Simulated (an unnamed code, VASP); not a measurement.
# ZnSe: VASP beside the unnamed code, part 2 of 2

One calculation is typed for both programs; each brings its own data sets. How far apart do they land? The cell is taken from a series of runs on this material, whose earlier steps may have relaxed, scaled, displaced or heated it; both programs get it as it stands.

VASP 6.6.1 and the unnamed code.

So far: Set-up; the unnamed code: relaxation of cell and atoms, LDA.

**3. VASP: relaxation of cell and atoms, LDA**

Level of this step: LDA; plane waves and PAW (Zn, Se) (VASP).

The same cell, functional (in two slightly different forms) and mesh now go to VASP, with its own data sets.

Lines of VASP's logs that name or quote its potential files are left out.

File INCAR:

```
SYSTEM = ZnSe
PREC = Accurate
ENCUT = 500
EDIFF = 1E-07
NELM = 120
ISMEAR = 0
SIGMA = 0.01
LREAL = .FALSE.
ALGO = Normal
GGA = CA
NBANDS = 44
LORBIT = 11
LWAVE = .FALSE.
LCHARG = .FALSE.
ISIF = 3
IBRION = 2
NSW = 80
EDIFFG = -0.005
LASPH = .TRUE.
GGA_COMPAT = .FALSE.
NELMIN = 4
EFERMI = MIDGAP
KPAR = 2
```

File POSCAR:

```
ZnSe
1.0
    5.5672900000      0.0000000000      0.0000000000
    0.0000000000      5.5672900000      0.0000000000
    0.0000000000      0.0000000000      5.5672900000
Zn Se
4 4
Direct
    0.0000000000      0.0000000000      0.0000000000
    0.5000000000      0.5000000000      0.0000000000
    0.5000000000      0.0000000000      0.5000000000
    0.0000000000      0.5000000000      0.5000000000
    0.2499999102      0.2499999102      0.2499999102
    0.7499999102      0.7499999102      0.2499999102
    0.7499999102      0.2499999102      0.7499999102
    0.2499999102      0.7499999102      0.7499999102
```

File KPOINTS:

```
Automatic mesh
0
Gamma
6 6 6
0 0 0
```

Potentials, in the order of the species: Zn and Se (LDA family, release 64).

On the command line:

```bash
> mpirun -np 2 vasp_std
```

Numbers of over 12 decimals in the logs are rounded to 6 here.

Output:

```text
[banner, memory and clock lines left out]
running    2 mpi-ranks, on    1 nodes
 distrk:  each k-point on    1 cores,    2 groups
 distr:  one band on    1 cores,    1 groups

 POSCAR found type information on POSCAR ZnSe
 POSCAR found :  2 types and       8 ions
 LDA part: xc-table for (Slater(with rela. corr.)+CA(PZ))
 , standard interpolation
 POSCAR, INCAR and KPOINTS ok, starting setup
 FFT: planning ... GRIDC
 FFT: planning ... GRID_SOFT
 FFT: planning ... GRID
 WAVECAR not read
 entering main loop
       N       E                     dE             d eps       ncg     rms          rms(c)
DAV:   1     0.556622308455E+03    0.55662E+03   -0.32448E+04  1760   0.186E+03
DAV:   2     0.403900720558E+02   -0.51623E+03   -0.50196E+03  1768   0.423E+02
DAV:   3    -0.278223345654E+02   -0.68212E+02   -0.67426E+02  1956   0.147E+02
DAV:   4    -0.307081580292E+02   -0.28858E+01   -0.28759E+01  2064   0.292E+01
DAV:   5    -0.307376831044E+02   -0.29525E-01   -0.29508E-01  2004   0.295E+00    0.106E+01
DAV:   6    -0.295505708727E+02    0.11871E+01   -0.30518E+00  2424   0.371E+01    0.797E+00
DAV:   7    -0.295122983079E+02    0.38273E-01   -0.21367E+00  1876   0.647E+00    0.292E+00
DAV:   8    -0.294938306308E+02    0.18468E-01   -0.68735E-02  2132   0.278E+00    0.942E-01
DAV:   9    -0.294907667991E+02    0.30638E-02   -0.17721E-02  2200   0.172E+00    0.153E-01
DAV:  10    -0.294907641181E+02    0.26810E-05   -0.99569E-04  2112   0.380E-01    0.837E-02
DAV:  11    -0.294908018394E+02   -0.37721E-04   -0.20634E-04  2132   0.963E-02    0.137E-02
DAV:  12    -0.294907993157E+02    0.25237E-05   -0.42374E-05  2144   0.101E-01    0.577E-03
DAV:  13    -0.294907994562E+02   -0.14056E-06   -0.48107E-06  2044   0.267E-02    0.269E-03
DAV:  14    -0.294907994947E+02   -0.38448E-07   -0.47283E-07  1704   0.399E-03
   1 F= -.29490799E+02 E0= -.29490799E+02  d E =-.294908E+02
 curvature:   0.00 expect dE= 0.000E+00 dE for cont linesearch  0.000E+00
 trial: gam= 0.00000 g(F)=  0.423E-40 g(S)=  0.284E-02 ort = 0.000E+00 (trialstep = 0.100E+01)
 search vector abs. value=  0.284E-02
 bond charge predicted
       N       E                     dE             d eps       ncg     rms          rms(c)
DAV:   1    -0.295308148128E+02   -0.40015E-01   -0.55585E-01  2228   0.951E+00    0.140E+00
DAV:   2    -0.294971062459E+02    0.33709E-01   -0.13511E-01  2068   0.591E+00    0.518E-01
DAV:   3    -0.294930107320E+02    0.40955E-02   -0.50442E-03  1844   0.352E-01    0.263E-01
DAV:   4    -0.294918124377E+02    0.11983E-02   -0.81959E-04  1956   0.155E-01    0.934E-02
DAV:   5    -0.294916902922E+02    0.12215E-03   -0.15036E-04  2460   0.148E-01    0.102E-02
DAV:   6    -0.294916979075E+02   -0.76153E-05   -0.10534E-04  1808   0.939E-02    0.106E-02
DAV:   7    -0.294916982093E+02   -0.30185E-06   -0.10355E-05  2208   0.335E-02    0.725E-03
DAV:   8    -0.294916977127E+02    0.49664E-06   -0.24446E-06  2000   0.197E-02    0.103E-03
DAV:   9    -0.294916977056E+02    0.70850E-08   -0.89252E-08   944   0.230E-03
   2 F= -.29491698E+02 E0= -.29491698E+02  d E =-.898211E-03
 trial-energy change:   -0.000898  1 .order   -0.000869   -0.002842    0.001104
 step:   0.7290(harm=  0.7201)  dis= 0.00000  next Energy=   -29.491847 (dE=-0.105E-02)
 bond charge predicted
       N       E                     dE             d eps       ncg     rms          rms(c)
DAV:   1    -0.294947383521E+02   -0.30406E-02   -0.40698E-02  2224   0.255E+00    0.382E-01
DAV:   2    -0.294922442624E+02    0.24941E-02   -0.10268E-02  2032   0.169E+00    0.140E-01
DAV:   3    -0.294919459471E+02    0.29832E-03   -0.40646E-04  1856   0.107E-01    0.704E-02
DAV:   4    -0.294918594308E+02    0.86516E-04   -0.64395E-05  2064   0.460E-02    0.265E-02
DAV:   5    -0.294918496197E+02    0.98111E-05   -0.11105E-05  2456   0.413E-02    0.296E-03
DAV:   6    -0.294918501491E+02   -0.52942E-06   -0.75345E-06  1792   0.248E-02    0.268E-03
DAV:   7    -0.294918501755E+02   -0.26425E-07   -0.81785E-07  1976   0.900E-03
   3 F= -.29491850E+02 E0= -.29491850E+02  d E =-.105068E-02
 curvature:  -0.36 expect dE=-0.558E-05 dE for cont linesearch -0.558E-05
 trial: gam=-0.06841 g(F)=  0.462E-40 g(S)=  0.155E-04 ort = 0.210E-03 (trialstep = 0.946E+00)
 search vector abs. value=  0.847E-07
 reached required accuracy - stopping structural energy minimisation
```

Hardware: 2 MPI ranks of Intel Xeon Platinum 8488C (Sapphire Rapids), shared host.

Parts of OUTCAR (step 3):

```text
ion  position               nearest neighbor table
   1  0.000  0.000  0.000-   5 2.41   6 2.41   7 2.41   8 2.41
   2  0.500  0.500  0.000-   6 2.41   5 2.41   7 2.41   8 2.41
   3  0.500  0.000  0.500-   7 2.41   6 2.41   5 2.41   8 2.41
   4  0.000  0.500  0.500-   8 2.41   6 2.41   7 2.41   5 2.41
   5  0.250  0.250  0.250-   1 2.41   2 2.41   3 2.41   4 2.41
   6  0.750  0.750  0.250-   2 2.41   1 2.41   3 2.41   4 2.41
   7  0.750  0.250  0.750-   3 2.41   2 2.41   1 2.41   4 2.41
   8  0.250  0.750  0.750-   4 2.41   2 2.41   3 2.41   1 2.41

  LATTYP: Found a simple cubic cell.
 ALAT       =     5.5672900000

 Subroutine GETGRP returns: Found 24 space group operations
 (whereof 24 operations were pure point group operations)

The static configuration has the point symmetry T_d .

 Found     20 irreducible k-points:

   k-points           NKPTS =     20   k-points in BZ     NKDIM =     20   number of bands    NBANDS=     44

   dimension x,y,z NGX =    42 NGY =   42 NGZ =   42
   dimension x,y,z NGXF=    84 NGYF=   84 NGZF=   84

   ENCUT  =  500.0 eV  36.75 Ry    6.06 a.u.  10.15 10.15 10.15*2*pi/ulx,y,z

   NELECT =      72.0000    total number of electrons

 k-points in reciprocal lattice and weights: Automatic mesh
   0.00000000  0.00000000  0.00000000       0.005
   0.16666667  0.00000000  0.00000000       0.028
   0.33333333  0.00000000  0.00000000       0.028
   0.50000000  0.00000000  0.00000000       0.014
   0.16666667  0.16666667  0.00000000       0.056
   0.33333333  0.16666667  0.00000000       0.111
   0.50000000  0.16666667  0.00000000       0.056
   0.33333333  0.33333333  0.00000000       0.056
   0.50000000  0.33333333  0.00000000       0.056
[...]
0.50000000  0.50000000  0.33333333       0.028
   0.50000000  0.50000000  0.50000000       0.005

 average (electrostatic) potential at core
       1 -37.8913       2 -37.8913       3 -37.8913       4 -37.8913       5 -61.8446
       6 -61.8446       7 -61.8446       8 -61.8446

 E-fermi :   2.5780

 k-point     1 :       0.0000    0.0000    0.0000
  band No.  band energies     occupation
    ...
     32      -0.4393      2.00000
     33      -0.4393      2.00000
     34       1.9436      2.00000
     35       1.9436      2.00000
     36       1.9436      2.00000
     37       3.2124      0.00000
     38       4.6419      0.00000
     39       4.6419      0.00000
     40       4.6419      0.00000
     41       5.2607      0.00000
    ...

 k-point     2 :       0.1667    0.0000    0.0000
  band No.  band energies     occupation
    ...
     32      -0.3139      2.00000
     33      -0.3139      2.00000
     34       1.1248      2.00000
     35       1.7167      2.00000
     36       1.7167      2.00000
     37       4.0923      0.00000
     38       4.7618      0.00000
     39       5.0885      0.00000
     40       5.0885      0.00000
     41       5.4081      0.00000
    ...

 k-point     3 :       0.3333    0.0000    0.0000
  band No.  band energies     occupation
    ...
     32      -0.0143      2.00000
     33       0.0415      2.00000
     34       0.0415      2.00000
     35       1.1809      2.00000
     36       1.1809      2.00000
     37       5.1154      0.00000
     38       5.2920      0.00000
     39       5.7730      0.00000
     40       6.2254      0.00000
     41       6.2254      0.00000
    ...

  Total        0.0292726      0.0292726      0.0292726      0.0000000      0.0000000     -0.0000000
  in kB        0.2703789      0.2703789      0.2703789      0.0000000      0.0000000     -0.0000000
  external PRESSURE =       0.2703789 kB  Pullay stress =       0.0000000 kB

  energy-cutoff  :      500.00
  volume of cell :      173.46
      direct lattice vectors                 reciprocal lattice vectors
     5.576989928  0.000000000  0.000000000     0.179308195  0.000000000 -0.000000000
    -0.000000000  5.576989928  0.000000000    -0.000000000  0.179308195  0.000000000
     0.000000000 -0.000000000  5.576989928    -0.000000000 -0.000000000  0.179308195

 POSITION                                       TOTAL-FORCE (eV/Angst)
 -----------------------------------------------------------------------------------
      0.00000      0.00000      0.00000        -0.000000      0.000000     -0.000000
      2.78849      2.78849      0.00000        -0.000000      0.000000     -0.000000
      2.78849      0.00000      2.78849         0.000000     -0.000000     -0.000000
     -0.00000      2.78849      2.78849         0.000000     -0.000000     -0.000000
      1.39425      1.39425      1.39425         0.000000     -0.000000      0.000000
      4.18274      4.18274      1.39425        -0.000000      0.000000      0.000000
      4.18274      1.39425      4.18274        -0.000000     -0.000000      0.000000
      1.39425      4.18274      4.18274         0.000000      0.000000     -0.000000
 -----------------------------------------------------------------------------------
    total drift:                                0.000648      0.000648      0.000648

  FREE ENERGIE OF THE ION-ELECTRON SYSTEM (eV)
  ---------------------------------------------------
  free  energy   TOTEN  =       -29.4918501755 eV

  energy  without entropy=      -29.4918501755  energy(sigma->0) =      -29.49185018

 reached required accuracy - stopping structural energy minimisation

 total charge
# of ion       s       p       d       tot
------------------------------------------
    1        0.557   0.493   9.789  10.840
    2        0.557   0.493   9.789  10.840
    3        0.557   0.493   9.789  10.840
    4        0.557   0.493   9.789  10.840
    5        1.440   2.439   0.035   3.914
    6        1.440   2.439   0.035   3.914
    7        1.440   2.439   0.035   3.914
    8        1.440   2.439   0.035   3.914
--------------------------------------------------
tot          7.991  11.730  39.293  59.014

[... 3 further parts left out ...]
```

**4. Comparison**

Known differences besides the potentials themselves: the two LDA forms differ slightly; fixed occupations in the unnamed code, narrow Gaussian smearing in VASP; the data sets hold 112 valence electrons in the unnamed code (on its PAW soft_1 files) and 72 in VASP; the cutoff is 420 eV in the unnamed code and 500 eV in VASP; VASP's log shows a relativistic correction to its local exchange, the unnamed code's none; the unnamed code adds a Pulay correction to the stress that steers its cell, VASP none. Total energies have different zeros and are not compared.

The two programs side by side:

| quantity | unnamed code | VASP | difference |
| --- | --- | --- | --- |
| volume (Å³) | 172.56 | 173.46 | -0.52 % |
| edge a after relaxation, in the typed setting (Å) | 5.567 | 5.577 | -0.17 % |

**5. Outcome**

```yaml
difference_in_volume_relaxation_of_cell_and_atoms_lda: -0.52 %
```

**Reading.** The difference in volume is -0.52 % (relaxation of cell and atoms, LDA), within the 1.2 % picked in this series as the mark of a large difference, as far as the stopping tolerances let one tell. The data sets hold unlike numbers of valence electrons (112 in the unnamed code and 72 in VASP), so part of the differences may come from the potentials. Such differences can come from data sets, numerical settings and the points named under the comparisons, not from the functional's error against experiment.

[Lines on the potential files, build, host, timing and source positions are cut from VASP's logs without a mark.]

[Logs are printed without paths, hosts, clocks, repeated set-up lines and the standing remarks that a program may print on its own settings, such as how far it seeks lower states.]

[Hosts, paths, dates, database ids (printed as entryN), source tags and the programs' standing remarks are cut or masked in the printed files.]

[VASP runs that did not converge can be left out without a line of their own.]
